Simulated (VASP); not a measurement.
Output of a VASP run:

### OSZICAR
```
       N       E                     dE             d eps       ncg     rms          rms(c)
DAV:   1     0.149386446527E+03    0.14939E+03   -0.10598E+04  2940   0.136E+03
DAV:   2    -0.483540206240E+02   -0.19774E+03   -0.18815E+03  2945   0.321E+02
DAV:   3    -0.584976477067E+02   -0.10144E+02   -0.93758E+01  3346   0.941E+01
DAV:   4    -0.588357845573E+02   -0.33814E+00   -0.33319E+00  3735   0.158E+01
DAV:   5    -0.588461215081E+02   -0.10337E-01   -0.10329E-01  3653   0.238E+00    0.240E+01
DAV:   6    -0.541834972696E+02    0.46626E+01   -0.62335E+01  3736   0.123E+02    0.174E+01
DAV:   7    -0.526482327908E+02    0.15353E+01   -0.92908E+00  3663   0.580E+01    0.952E+00
DAV:   8    -0.528255568520E+02   -0.17732E+00   -0.16341E+00  4293   0.293E+01    0.698E+00
DAV:   9    -0.527056898910E+02    0.11987E+00   -0.66361E-01  4339   0.230E+01    0.339E+00
DAV:  10    -0.526747803006E+02    0.30910E-01   -0.99763E-02  4374   0.694E+00    0.120E+00
DAV:  11    -0.526794609366E+02   -0.46806E-02   -0.22557E-02  3691   0.236E+00    0.726E-01
DAV:  12    -0.526806178842E+02   -0.11569E-02   -0.22241E-03  4257   0.620E-01    0.564E-01
DAV:  13    -0.526811858011E+02   -0.56792E-03   -0.27028E-03  4542   0.136E+00    0.208E-01
DAV:  14    -0.526812765318E+02   -0.90731E-04   -0.97022E-04  4528   0.492E-01    0.739E-02
DAV:  15    -0.526812775820E+02   -0.10502E-05   -0.13623E-04  3839   0.280E-01    0.233E-02
DAV:  16    -0.526812817999E+02   -0.42179E-05   -0.17303E-05  3874   0.491E-02    0.789E-03
DAV:  17    -0.526812813200E+02    0.47987E-06   -0.92639E-07  1997   0.135E-02
   1 F= -.52681281E+02 E0= -.52680796E+02  d E =-.526813E+02  mag=     6.7062
```

File OUTCAR:
```
------------------------ aborting loop because EDIFF is reached ----------------------------------------
  FORCE on cell =-STRESS in cart. coord.  units (eV):
  Direction    XX          YY          ZZ          XY          YZ          ZX
  --------------------------------------------------------------------------------------
  Total        0.0001106      0.0001106      0.0001106     -0.0000000     -0.0000000      0.0000000
  in kB        0.0039778      0.0039778      0.0039778     -0.0000000     -0.0000000      0.0000000
  external PRESSURE =       0.0039778 kB  Pullay stress =       0.0000000 kB
  volume of cell :       44.56
      direct lattice vectors                 reciprocal lattice vectors
     0.000000000  2.813867916  2.813867916    -0.177691354  0.177691354  0.177691354
     2.813867916  0.000000000  2.813867916     0.177691354 -0.177691354  0.177691354
     2.813867916  2.813867916  0.000000000     0.177691354  0.177691354 -0.177691354
 POSITION                                       TOTAL-FORCE (eV/Angst)
 -----------------------------------------------------------------------------------
      4.22080      4.22080      4.22080        -0.000000     -0.000000     -0.000000
      1.40693      1.40693      1.40693         0.000000      0.000000      0.000000
      2.81387      2.81387      2.81387        -0.000000     -0.000000     -0.000000
      0.00000      0.00000      0.00000        -0.000000     -0.000000     -0.000000
 -----------------------------------------------------------------------------------
    total drift:                                0.000000      0.000000      0.000000
  FREE ENERGIE OF THE ION-ELECTRON SYSTEM (eV)
  ---------------------------------------------------
  free  energy   TOTEN  =       -52.6812813200 eV

  energy  without entropy=      -52.6798244219  energy(sigma->0) =      -52.68079569

 total charge

# of ion       s       p       d       tot
------------------------------------------
    1        0.455   0.609   6.375   7.439
    2        0.455   0.609   6.375   7.439
    3        0.476   0.585   6.265   7.326
    4        0.699   0.912   0.000   1.611
--------------------------------------------------
tot          2.085   2.716  19.015  23.816

 magnetization (x)

# of ion       s       p       d       tot
------------------------------------------
    1        0.005  -0.041   2.204   2.168
    2        0.005  -0.041   2.204   2.168
    3       -0.009  -0.048   2.677   2.619
    4        0.000  -0.064   0.000  -0.063
--------------------------------------------------
tot          0.002  -0.194   7.084   6.892

 reached required accuracy - stopping structural energy minimisation
```
(Selected blocks of OUTCAR.)

**POSCAR**
```
Fe3Si
1
   -0.0000000000     2.8138679164     2.8138679164
    2.8138679164     0.0000000000     2.8138679164
    2.8138679164     2.8138679164     0.0000000000
Fe Si
3 1
Direct
  0.7500000000   0.7500000000   0.7500000000
  0.2500000000   0.2500000000   0.2500000000
  0.5000000000   0.5000000000   0.5000000000
  0.0000000000   0.0000000000   0.0000000000
```

Problem. Write an INCAR and KPOINTS that could have produced this output.

Solution. Several could match; the one computed here: the input of the run itself, r2SCAN meta-GGA, plane waves, VASP's PBE PAW potentials (set 64).

**KPOINTS**
```
Automatic mesh
0
Gamma
9 9 9
0 0 0
```

INCAR:
```
ALGO = Normal
EDIFF = 1E-6
EDIFFG = -0.02
ENCUT = 400
IBRION = 2
ISIF = 3
ISMEAR = 1
ISPIN = 2
LASPH = T
LCHARG = F
LMAXMIX = 4
LMIXTAU = T
LORBIT = 10
LREAL = F
LWAVE = F
METAGGA = R2SCAN
NELM = 100
NSW = 60
PREC = Accurate
SIGMA = 0.1
SYSTEM = Fe3Si
```

POTCAR, in this order: Fe Si (PBE.64 set). Program: vasp_std. The INCAR's line for the spin-polarised start is left out here.

The run has a spin-polarised start.

The structure comes from a computed database's Fe3Si entry (Fm-3m); how it stands against other phases isn't given here. The cell is relaxed at this level (ISIF = 3, with almost no stress left). The start is the result of an earlier pass.
